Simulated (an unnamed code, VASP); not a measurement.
## Ge3W2 in VASP and in the unnamed code

```
Ge W
1.0
     3.99983    0.00000    0.00000
     0.00000    3.99983    0.00000
     0.00000    0.00000    3.99983
Ge W
3 2
Cartesian
  1.9999 0.0000 0.0000
  0.0000 1.9999 0.0000
  0.0000 0.0000 1.9999
  1.9999 1.9999 1.9999
  0.0000 0.0000 0.0000
```

Alike in both runs: task relaxation of cell and atoms; functional PBE; k mesh 4 × 4 × 4; occupations gaussian, width 0.1 eV; no spin polarisation.

```csv
,VASP,unnamed code
version,VASP 6.6.1,unnamed code
potentials or method,"VASP PAW PBE potentials, release 64 (Ge_d, W_sv)","scalar-relativistic, plane waves, PAW"
plane-wave cutoff (eV),600,420
valence electrons in the cell,70,70
```

|  | VASP | unnamed code | unnamed code less VASP |
| --- | --- | --- | --- |
| gap on the k mesh at the Fermi level, each at its own relaxed structure (eV) | none | none | - |
| relaxed volume (Å³/atom) | 22.23 | 22.19 | -0.038 |
| relaxed cell length with the largest relative difference (Å) | 4.808 | 4.805 | -0.0027 |
| energy change over the relaxation (meV/atom) | -2876 | -2808 | +67.1 |

A gap of «none» marks a metal or a gap that the smearing closes.

Caveats: the k mesh is coarse (spacing up to 0.39 Å⁻¹), so the values aren't converged; the volume moved by over 15 % (VASP). Spin-orbit coupling is left out, which matters for the levels of W.

Cost of the runs:

|  | VASP | unnamed code |
| --- | --- | --- |
| wall time | not given | 26 s |
| run on | 1 core | 1 thread |
| processor | Intel Xeon Platinum 8375C (Ice Lake) | Intel Xeon Platinum 8488C (Sapphire Rapids) |
| launch command | `mpirun -np 1 vasp_std > vasp.out` | `dft run input.yaml --threads 1 --pin off --max-ram 2560MiB --backend cpu --events-out ev --progress --plain --runs-dir out` |

Each time is that of a single run on a host shared with other jobs, which can slow it. The unnamed code's time covers its whole relaxation, of 10 steps. The unnamed code was a development build. These times show the scale of the cost.
